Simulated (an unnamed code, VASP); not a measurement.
**GeCl (honeycomb Ge sheet capped with Cl on both sides): VASP beside the unnamed code**

Wanted: the spread between two codes on one cell, functional and k mesh. Of the first pair: The structure shown is the start of the unnamed-code relaxation below; VASP solves that cell, so the two are compared at the walk's first step.

Method: plane waves, with VASP 6.6.1 beside it; PBE, in the unnamed code.

### Step 1. The starting structure

The cell holds 4 atoms: 2 Ge and 2 Cl. Its edges and angles: a = 4.310 Å, b = 4.310 Å, c = 17.940 Å, α = 90.0°, β = 90.0°, γ = 120.0°. As first built, before any earlier steps moved the atoms or strained the cell (in the runner's words): own sheet built from covalent radii; start for a relaxation. Vacuum lies along c.

Structure file:

```cif
data_structure
_symmetry_space_group_name_H-M 'P 1'
_symmetry_Int_Tables_number 1
_cell_length_a 4.3097
_cell_length_b 4.3097
_cell_length_c 17.9400
_cell_angle_alpha 90.000
_cell_angle_beta 90.000
_cell_angle_gamma 120.000
_cell_volume 288.56
loop_
_atom_site_label
_atom_site_type_symbol
_atom_site_fract_x
_atom_site_fract_y
_atom_site_fract_z
_atom_site_occupancy
Ge1 Ge 0.33333 0.66667 0.51394 1
Ge2 Ge 0.66667 0.33333 0.48606 1
Cl3 Cl 0.33333 0.66667 0.63768 1
Cl4 Cl 0.66667 0.33333 0.36232 1
```

### Step 2. The unnamed code: relaxation, PBE

The unnamed code runs on its default PAW (the set named soft_2) files.

The two programs are compared at the cell with which this relaxation starts, whose forces are those of its first step.

Input file input.yaml:

```yaml
crystal:
  lattice:
    - [4.309653, 0.0, 0.0]
    - [-2.154826, 3.732269, 0.0]
    - [0.0, 0.0, 17.94]
  atoms:
    - { symbol: Ge, position: [0.33333333, 0.66666667, 0.51393534] }
    - { symbol: Ge, position: [0.66666667, 0.33333333, 0.48606466] }
    - { symbol: Cl, position: [0.33333333, 0.66666667, 0.63768116] }
    - { symbol: Cl, position: [0.66666667, 0.33333333, 0.36231884] }
kpoints:
  mp_grid: { grid: [5, 5, 1] }
scf:
  occupations: { method: fermi_dirac, width: 0.05 }
  max_iter: 100
hamiltonian:
  xc: pbe
relax:
  adjacent_minimum: "off"
  f_tol: 0.05
  max_steps: 40
  cell: { fix: [c, alpha, beta] }
```

Command:

```
dft run input.yaml --threads 4 --pin off --max-ram 10240MiB --backend cpu --events-out ev --progress --plain --runs-dir out
```

Numbers of over 12 decimals in the logs are rounded to 6 here.

The program printed:

```text
Engine: dft, aarch64-unknown-linux-gnu
Pseudopotentials: kind: paw
Pseudopotential: Ge, paw, valence charge 14, recommended cutoff 420 eV (normal), Ge.paw
Pseudopotential: Cl, paw, valence charge 7, recommended cutoff 420 eV (normal), Cl.paw
Functional definition: PBE
  parameter kappa = 0.804
  parameter beta = 0.066725
  exchange = pbe_x(kappa = kappa, mu = beta*pi^2/3)
  correlation = pbe_c(beta = beta)
Crystal: 4 atoms, lattice volume = 288.561 Å³
Basis set: ecut = 420 eV, 5609 PW (Γ), exchange–correlation on 60×60×240 points (8 copies of the dense FFT grid, shifted against one another)
Bands: 26, of which v1, the nominal top of the filled ones, is band 21 counted from 1 (20 counted from 0)
Symmetry: 12 space group operations
Space group: P-3m1 (ITA 164), of the structure as read, at distance tolerance 6.6e-5 Å
k-points: 5 of 25
Non-local potential: Ge, projectors of the file, l = 0: 2, l = 1: 2, l = 2: 3, l = 3: 1
Non-local potential: Cl, projectors of the file, l = 0: 2, l = 1: 2, l = 2: 2
PAW form: soft (Blöchl's): semilocal exchange-correlation on the pseudo side does not see the compensation charge
PAW one-centre angular grid: Ge, 590 points (default); XC on 64 Gauss nodes
PAW one-centre angular grid: Cl, 110 points (default); XC on 64 Gauss nodes
Initial density: superposition of atomic densities (neutral atoms: chi_scale 0, normalization atom), corrected by the library's trained network
Initial wavefunctions: pseudopotential atomic-orbital guess
Functional: x = pbe(κ = 0.804, μ = 0.219515), c = pbe(β = 0.066725)
SCF iter   1: F=—  HF=-10751.091202 eV  |F-HF|=—  |Δ(HF+E_count)|=         —  Δρ=1.57e-3  dr2=2.08e-2  ethr=1.77e-3  ⟨swp⟩=6.6  Hψ=632  notcnv=0
preconditioner: auto → LDOS  [insulator: Δε(μ)=1.320 eV  Ē_g=9.899 eV  σ=0.050 eV  W_gap=0.51  n_scr=40 (ndim 8)  ℏωp=10.3 eV  f_vac=0.594  D(μ)=0.82/eV (n_scr^D=4)  ε∞_Penn≈2.1  β→1.0]
SCF iter   2: F=—  HF=-10751.090653 eV  |F-HF|=—  |Δ(HF+E_count)|=   5.49e-4  Δρ=1.48e-3  dr2=1.13e-2  ethr=4.95e-5  ⟨swp⟩=2.6  Hψ=280  notcnv=0  defer=2
SCF iter   3: F=—  HF=-10751.087289 eV  |F-HF|=—  |Δ(HF+E_count)|=   3.36e-3  Δρ=3.80e-4  dr2=1.13e-3  ethr=2.69e-5  ⟨swp⟩=3.0  Hψ=253  notcnv=0  defer=2
SCF iter   4: F=—  HF=-10751.087057 eV  |F-HF|=—  |Δ(HF+E_count)|=   2.31e-4  Δρ=8.83e-5  dr2=6.26e-5  ethr=2.70e-6  ⟨swp⟩=2.0  Hψ=166  notcnv=0  defer=2
SCF iter   5: F=—  HF=-10751.086844 eV  |F-HF|=—  |Δ(HF+E_count)|=   2.13e-4  Δρ=3.07e-5  dr2=2.46e-6  ethr=1.49e-7  ⟨swp⟩=2.0  Hψ=234  notcnv=0  defer=2
SCF iter   6: F=—  HF=-10751.086844 eV  |F-HF|=—  |Δ(HF+E_count)|=   3.94e-8  Δρ=9.78e-6  dr2=1.71e-7  ethr=5.86e-9  ⟨swp⟩=2.0  Hψ=234  notcnv=0  defer=2
SCF iter   7: F=-10751.086846 eV  HF=-10751.086845 eV  |F-HF|=8.39e-8  |Δ(HF+E_count)|=   1.01e-6  Δρ=3.05e-6  dr2=2.30e-8  ethr=2.38e-10  ⟨swp⟩=5.0  Hψ=496  notcnv=0
SCF 1 converged in 7 iterations: F = -10751.086846 eV  dr2 = 2.30e-8
  greatest PAW one-centre occupation: 0.998 electrons in one spin orbital (limit 2), on the Ge atom at site 1 (counted from 0), in its partial waves of l = 2
relax step   1: F+E_penalty+E_count = -10751.08684557 eV  Δ(F+E_penalty+E_count) = +0.000e0 eV  max|allowed force component| = 7.726e-1 eV/Å  Δτ_max = 0.0000 Å  P = -0.138 GPa  Ω = 288.561 Å³  fix = [c, alpha, beta]  reactions: c -0.349 GPa  (7 SCF iters, dr2 threshold 1.00e-7 eV, accepted)
[...]
relax step   3: F+E_penalty+E_count = -10751.12497395 eV  Δ(F+E_penalty+E_count) = -3.813e-2 eV  max|allowed force component| = 4.668e-1 eV/Å  Δτ_max = 0.0760 Å  P = +0.304 GPa  Ω = 284.701 Å³  energy of the carried Pulay correction = +1.258e-4 eV  fix = [c, alpha, beta]  reactions: c +1.158 GPa  (9 SCF iters, accepted)
[...]
relax step   4: F+E_penalty+E_count = -10751.13906245 eV  Δ(F+E_penalty+E_count) = -1.409e-2 eV  max|allowed force component| = 7.858e-2 eV/Å  Δτ_max = 0.0388 Å  P = -0.116 GPa  Ω = 283.417 Å³  energy of the carried Pulay correction = +1.680e-4 eV  fix = [c, alpha, beta]  reactions: c -0.212 GPa  (5 SCF iters, dr2 threshold 4.00e-7 eV, accepted)
[...]
relax step   5: F+E_penalty+E_count = -10751.13974577 eV  Δ(F+E_penalty+E_count) = -6.833e-4 eV  max|allowed force component| = 1.366e-2 eV/Å  Δτ_max = 0.0093 Å  P = -0.015 GPa  Ω = 283.003 Å³  energy of the carried Pulay correction = +1.816e-4 eV  fix = [c, alpha, beta]  reactions: c +0.036 GPa  (5 SCF iters, dr2 threshold 3.86e-7 eV, accepted)
[...]
relax step   6: F+E_penalty+E_count = -10751.13958062 eV  Δ(F+E_penalty+E_count) = +1.652e-4 eV  max|allowed force component| = 1.376e-2 eV/Å  Δτ_max = 0.0000 Å  P = -0.015 GPa  Ω = 283.003 Å³  fix = [c, alpha, beta]  reactions: c +0.036 GPa  stress off target by 4.10e-2 GPa on what of the cell is left free  SCF on the basis re-selected at this cell (its energy is not comparable with the rows above)  (5 SCF iters)
basis re-selected at this cell: Δ(F+E_penalty+E_count) = +1.652e-4 eV, ΔP = +0.000 GPa vs the last step (what re-selecting the basis moved, of the pressure what is left beyond the Pulay correction that the steps carried, after the strain that the cell walked since its last selection, with what the two solves' SCF thresholds leave and, on support functions, any second-order correction that the steps lacked; it is no m [...]
SCF converged after 5 iterations
Free energy (F): -10751.139581 eV
Harris-Foulkes:  -10751.139581 eV  (|F-HF|=5.86e-10)
Internal energy: -10751.133832 eV  (E = F + TS)
E sigma→0 (E₀):  -10751.136706 eV
Entropy (-TS):   -0.005749 eV (-1.437 meV/atom)
Fermi energy:    -2.413527 eV
--- Per-component energies (eV) ---
  E_band       = -718.259035
  E_kinetic    = 540.898865
  E_local      = -21164.832162  (includes V_loc(G=0)·N_el)
  E_nonlocal   = 892.880260
  E_hartree    = 9999.596797
  E_xc         = -362.986769
  E_vxc        = -369.837763  (∫ρ·V_xc dr)
  E_paw        = -5356.718139  (= ΣΔE_a)
  E_vpaw       = -616.561966  (= ΣTr[D̂ρ^β])
  E_aug_tail   = 0.000764  (compensation charges beyond the density's cutoff)
  E_ewald      = 4700.026553
  E_smearing   = -0.005749  (= −TS)
  E_closure    = -0.000000  (closes the sum)
  Σ components = -10751.139581   (vs F -10751.139581, Δ=0.00e0)
--- Forces (eV/Å), atoms counted from 1 ---
  atom   1  Ge    -0.00000000    -0.00000000    -0.00869702
  atom   2  Ge     0.00000000     0.00000000     0.00869702
  atom   3  Cl    -0.00000000    -0.00000000     0.01376466
  atom   4  Cl     0.00000000     0.00000000    -0.01376466
  max |Σ_I F_I| component: 3.47e-18 eV/Å
--- Stress (GPa, compression-positive) ---
       -0.041025      -0.000000       0.000000
       -0.000000      -0.041025      -0.000000
        0.000000      -0.000000       0.036210
  P = ⅓ Tr σ = -0.0153 GPa (-0.153 kbar)
--- Relaxed structure (5 steps of the walk, 4 accepted, 1 SCFs on fresh bases) ---
  F+E_penalty+E_count = -10751.13958062 eV   max|allowed force component| = 1.376e-2 eV/Å   (the final SCF, on the basis selected at the relaxed cell)
  cell:  # Å, volume = 283.0028 Å³
    - [4.267945, -2.8588141046261763e-7, 0]
    - [-2.133972, 3.696149, 0]
    - [0, 0, 17.94]
  atoms:
    - { symbol: Ge, position: [0.333333, 0.666667, 0.518175] }
    - { symbol: Ge, position: [0.666667, 0.333333, 0.481825] }
    - { symbol: Cl, position: [0.333333, 0.666667, 0.640099] }
    - { symbol: Cl, position: [0.666667, 0.333333, 0.359901] }
```

Elapsed: 3.4 s, on 4 threads of Arm Neoverse V2, shared host; peak memory 0.54 GiB.

In the SCF lines HF is the Harris–Foulkes energy and dr2 the Hartree energy of the density residual, in eV; the loop may stop once dr2 is under the threshold and the program's other checks hold. Hψ counts applications of the Hamiltonian.

### Step 3. VASP: single point, PBE, start cell, pair 1

The same cell, functional, mesh and smearing now go to VASP, with its own data sets.

Lines of VASP's logs that name or quote its potential files are left out.

Input file INCAR:

```
SYSTEM = GeCl
PREC = Accurate
ENCUT = 410
EDIFF = 1E-06
NELM = 120
ISMEAR = -1
SIGMA = 0.05
LREAL = .FALSE.
ALGO = Normal
GGA = PE
NBANDS = 27
LORBIT = 11
LWAVE = .FALSE.
LCHARG = .FALSE.
ISIF = 2
LASPH = .TRUE.
GGA_COMPAT = .FALSE.
```

Input file POSCAR:

```
GeCl
1.0
    4.3096530000      0.0000000000      0.0000000000
   -2.1548260000      3.7322690000      0.0000000000
    0.0000000000      0.0000000000     17.9400000000
Ge Cl
2 2
Direct
    0.3333332113      0.6666665774      0.5139353400
    0.6666667887      0.3333334226      0.4860646600
    0.3333332113      0.6666665774      0.6376811594
    0.6666667887      0.3333334226      0.3623188406
```

Input file KPOINTS:

```
Automatic mesh
0
Gamma
5 5 1
0 0 0
```

Potentials, in the order of the species: Ge_d and Cl (PBE family, release 64).

Command:

```
mpirun -np 1 vasp_std
```

The program printed:

```text
[banner, memory and clock lines left out]
running    1 mpi-ranks, on    1 nodes
 distrk:  each k-point on    1 cores,    1 groups
 distr:  one band on    1 cores,    1 groups

 POSCAR found type information on POSCAR GeCl
 POSCAR found :  2 types and       4 ions
 LDA part: xc-table for (Slater+PW92), standard interpolation
 POSCAR, INCAR and KPOINTS ok, starting setup
 FFT: planning ... GRIDC
 FFT: planning ... GRID_SOFT
 FFT: planning ... GRID
 WAVECAR not read
 entering main loop
       N       E                     dE             d eps       ncg     rms          rms(c)
DAV:   1     0.350570396111E+03    0.35057E+03   -0.18328E+04   314   0.168E+03
DAV:   2     0.433834677868E+02   -0.30719E+03   -0.30019E+03   324   0.389E+02
DAV:   3    -0.133954620887E+02   -0.56779E+02   -0.56336E+02   384   0.154E+02
DAV:   4    -0.151681422598E+02   -0.17727E+01   -0.17695E+01   329   0.364E+01
DAV:   5    -0.152459209884E+02   -0.77779E-01   -0.77774E-01   420   0.713E+00    0.708E+00
DAV:   6    -0.148521879360E+02    0.39373E+00   -0.67074E-01   377   0.702E+00    0.471E+00
DAV:   7    -0.148310556903E+02    0.21132E-01   -0.42827E-01   372   0.383E+00    0.137E+00
DAV:   8    -0.148258292604E+02    0.52264E-02   -0.97290E-02   365   0.252E+00    0.302E-01
DAV:   9    -0.148257144916E+02    0.11477E-03   -0.79505E-03   366   0.592E-01    0.129E-01
DAV:  10    -0.148258801597E+02   -0.16567E-03   -0.20367E-03   364   0.313E-01    0.892E-02
DAV:  11    -0.148264980602E+02   -0.61790E-03   -0.84390E-04   302   0.200E-01    0.481E-02
DAV:  12    -0.148266456058E+02   -0.14755E-03   -0.77604E-05   364   0.732E-02    0.167E-02
DAV:  13    -0.148269008640E+02   -0.25526E-03   -0.70546E-05   288   0.394E-02    0.644E-03
DAV:  14    -0.148270338378E+02   -0.13297E-03   -0.14043E-05   300   0.186E-02    0.431E-03
DAV:  15    -0.148271204801E+02   -0.86642E-04   -0.57945E-06   285   0.952E-03    0.210E-03
DAV:  16    -0.148271703838E+02   -0.49904E-04   -0.30999E-06   277   0.592E-03    0.134E-03
DAV:  17    -0.148271852388E+02   -0.14855E-04   -0.81023E-07   258   0.329E-03    0.598E-04
DAV:  18    -0.148271897695E+02   -0.45306E-05   -0.19808E-07   245   0.207E-03    0.563E-04
DAV:  19    -0.148271900279E+02   -0.25847E-06   -0.20904E-08   173   0.117E-03
   1 F= -.14827190E+02 E0= -.14824287E+02  d E =-.580585E-02
```

Hardware: 1 MPI rank of Intel Xeon Platinum 8375C at 2.90GHz (Ice Lake), shared host.

From OUTCAR (step 3):

```text
ion  position               nearest neighbor table
   1  0.333  0.667  0.514-   3 2.22   2 2.54   2 2.54   2 2.54
   2  0.667  0.333  0.486-   4 2.22   1 2.54   1 2.54   1 2.54
   3  0.333  0.667  0.638-   1 2.22
   4  0.667  0.333  0.362-   2 2.22

  LATTYP: Found a hexagonal cell.
 ALAT       =     4.3096530000
 C/A-ratio  =     4.1627481377

 Subroutine GETGRP returns: Found 12 space group operations
 (whereof 12 operations were pure point group operations)

The static configuration has the point symmetry D_3d.

 Found      5 irreducible k-points:

   k-points           NKPTS =      5   k-points in BZ     NKDIM =      5   number of bands    NBANDS=     27

   dimension x,y,z NGX =    28 NGY =   28 NGZ =  120
   dimension x,y,z NGXF=    56 NGYF=   56 NGZF=  240

   ENCUT  =  410.0 eV  30.13 Ry    5.49 a.u.   7.12  7.12 29.62*2*pi/ulx,y,z

   NELECT =      42.0000    total number of electrons

 k-points in reciprocal lattice and weights: Automatic mesh
   0.00000000  0.00000000  0.00000000       0.040
   0.20000000 -0.00000000  0.00000000       0.240
   0.40000000 -0.00000000  0.00000000       0.240
   0.20000000  0.20000000  0.00000000       0.240
   0.40000000  0.20000000  0.00000000       0.240

 average (electrostatic) potential at core
       1 -82.5838       2 -82.5838       3 -98.3791       4 -98.3791

 E-fermi :  -3.5262

 k-point     1 :       0.0000    0.0000    0.0000
  band No.  band energies     occupation
    ...
     18      -5.3639      2.00000
     19      -5.3639      2.00000
     20      -4.1229      1.99999
     21      -3.5271      1.00868
     22      -3.5271      1.00858
     23      -0.9246      0.00000
     24       0.1850      0.00000
     25       0.1850      0.00000
     26       2.1458      0.00000
     27       2.5028      0.00000

 k-point     2 :       0.2000   -0.0000    0.0000
  band No.  band energies     occupation
    ...
     17      -6.0515      2.00000
     18      -5.5266      2.00000
     19      -5.4021      2.00000
     20      -4.9881      2.00000
     21      -3.8535      1.99713
     22      -2.1187      0.00000
     23      -0.6250      0.00000
     24       0.5424      0.00000
     25       1.3613      0.00000
     26       2.3150      0.00000
    ...

 k-point     3 :       0.4000   -0.0000    0.0000
  band No.  band energies     occupation
    ...
     17      -6.3839      2.00000
     18      -5.7209      2.00000
     19      -5.4759      2.00000
     20      -5.4701      2.00000
     21      -4.1758      2.00000
     22      -2.1766      0.00000
     23      -0.0327      0.00000
     24       1.2078      0.00000
     25       3.2935      0.00000
     26       3.3944      0.00000
    ...

  Total       -0.2082053     -0.2082053     -0.9036545     -0.0000000      0.0000000      0.0000000
  in kB       -1.1560185     -1.1560185     -5.0173607     -0.0000002      0.0000000      0.0000000
  external PRESSURE =      -2.4431326 kB  Pullay stress =       0.0000000 kB

  energy-cutoff  :      410.00
  volume of cell :      288.56
      direct lattice vectors                 reciprocal lattice vectors
     4.309653000  0.000000000  0.000000000     0.232037243  0.133966733  0.000000000
    -2.154826000  3.732269000  0.000000000     0.000000000  0.267933528  0.000000000
     0.000000000  0.000000000 17.940000000     0.000000000  0.000000000  0.055741360

 POSITION                                       TOTAL-FORCE (eV/Angst)
 -----------------------------------------------------------------------------------
     -0.00000      2.48818      9.22000         0.000000      0.000000      0.797940
      2.15483      1.24409      8.72000         0.000000     -0.000000     -0.797940
     -0.00000      2.48818     11.44000        -0.000000      0.000000     -0.233846
      2.15483      1.24409      6.50000         0.000000      0.000000      0.233846
 -----------------------------------------------------------------------------------
    total drift:                                0.000000     -0.000000      0.000000

  FREE ENERGIE OF THE ION-ELECTRON SYSTEM (eV)
  ---------------------------------------------------
  free  energy   TOTEN  =       -14.8271900279 eV

  energy  without entropy=      -14.8213841753  energy(sigma->0) =      -14.82428710

 total charge
# of ion       s       p       d       tot
------------------------------------------
    1        1.164   1.090  10.045  12.298
    2        1.164   1.090  10.045  12.298
    3        1.607   3.483   0.000   5.090
    4        1.607   3.483   0.000   5.090
--------------------------------------------------
tot          5.542   9.145  20.090  34.777

[... 2 further parts left out ...]
```

### Step 4. Side by side

Known differences besides the potentials themselves: the cutoff is 420 eV in the unnamed code and 410 eV in VASP. Total energies have different zeros and are not compared.

Forces (eV/Å; atoms numbered as in POSCAR):

```
atom       unnamed x, y, z          VASP x, y, z
 Ge1   0.000, 0.000, 0.773   0.000, 0.000, 0.798
 Ge2  0.000, 0.000, -0.773  0.000, 0.000, -0.798
 Cl3  0.000, 0.000, -0.206  0.000, 0.000, -0.234
 Cl4   0.000, 0.000, 0.206   0.000, 0.000, 0.234
```

The forces differ by 16 meV/Å r.m.s., which is 4.6 % of the r.m.s. force of 0.339 eV/Å (both taken over all components). Where the cell holds vacuum, a pressure given here is an average over it and none of the material.

### Step 5. The unnamed code: relaxation, PBE

This run makes the geometry at which the two programs are then compared.

The structure compared here is the end of the unnamed-code relaxation.

This is the run of step 2 again, met here at its other cell.

### Step 6. VASP: single point, PBE, cell relaxed in part, pair 2

The same cell, functional, mesh and smearing now go to VASP, with its own data sets.

INCAR: that of step 3 with these lines changed.

```diff
@@ -2,3 +2,3 @@
 PREC = Accurate
-ENCUT = 410
+ENCUT = 500
 EDIFF = 1E-06
```

Input file POSCAR:

```
GeCl
1.0
    4.2679452914     -0.0000002859      0.0000000000
   -2.1339723981      3.6961491873      0.0000000000
    0.0000000000      0.0000000000     17.9400000000
Ge Cl
2 2
Direct
    0.3333333333      0.6666666667      0.5181746253
    0.6666666667      0.3333333333      0.4818253747
    0.3333333333      0.6666666667      0.6400987922
    0.6666666667      0.3333333333      0.3599012078
```

KPOINTS is that of step 3.

Command:

```
mpirun -np 1 vasp_std
```

The program printed:

```text
[... set-up lines as in an earlier step ...]
 entering main loop
       N       E                     dE             d eps       ncg     rms          rms(c)
DAV:   1     0.368428027304E+03    0.36843E+03   -0.19653E+04   308   0.191E+03
DAV:   2     0.468910610353E+02   -0.32154E+03   -0.31423E+03   329   0.418E+02
DAV:   3    -0.124550368843E+02   -0.59346E+02   -0.57406E+02   363   0.163E+02
DAV:   4    -0.151322587157E+02   -0.26772E+01   -0.26652E+01   332   0.435E+01
[...]
DAV:  17    -0.148821441205E+02   -0.17865E-04   -0.42509E-07   251   0.299E-03    0.603E-04
DAV:  18    -0.148821473078E+02   -0.31873E-05   -0.86311E-08   235   0.216E-03    0.319E-04
DAV:  19    -0.148821475257E+02   -0.21791E-06   -0.43414E-08   238   0.171E-03
   1 F= -.14882148E+02 E0= -.14879263E+02  d E =-.576829E-02
```

Hardware: 1 MPI rank of Intel Xeon Platinum 8375C at 2.90GHz (Ice Lake), shared host.

OUTCAR, selected parts (step 6):

```text
  Total       -0.1345851     -0.1345851     -0.1470670     -0.0000000      0.0000000      0.0000000
  in kB       -0.7619330     -0.7619330     -0.8325973     -0.0000000      0.0000000      0.0000000
  external PRESSURE =      -0.7854878 kB  Pullay stress =       0.0000000 kB

 POSITION                                       TOTAL-FORCE (eV/Angst)
 -----------------------------------------------------------------------------------
      0.00000      2.46410      9.29605        -0.000000      0.000000      0.023472
      2.13397      1.23205      8.64395         0.000000      0.000000     -0.023472
      0.00000      2.46410     11.48337         0.000000     -0.000000     -0.021757
      2.13397      1.23205      6.45663        -0.000000     -0.000000      0.021757
 -----------------------------------------------------------------------------------
    total drift:                                0.000000      0.000000      0.000000

  FREE ENERGIE OF THE ION-ELECTRON SYSTEM (eV)
  ---------------------------------------------------
  free  energy   TOTEN  =       -14.8821475257 eV

  energy  without entropy=      -14.8763792333  energy(sigma->0) =      -14.87926338

[... 1 part as in an earlier step ...]

[... 2 further parts left out ...]
[key lines of the parts left out:]
E-fermi :  -3.1912
```

[end of part 1 of 2]

[Lines on the potential files, build, host, timing and source positions are cut from VASP's logs without a mark.]

[Logs are printed without paths, hosts, clocks, repeated set-up lines and the standing remarks that a program may print on its own settings, such as how far it seeks lower states.]

[Hosts, paths, dates, database ids (printed as entryN), source tags and the programs' standing remarks are cut or masked in the printed files.]

[VASP runs that did not converge can be left out without a line of their own.]
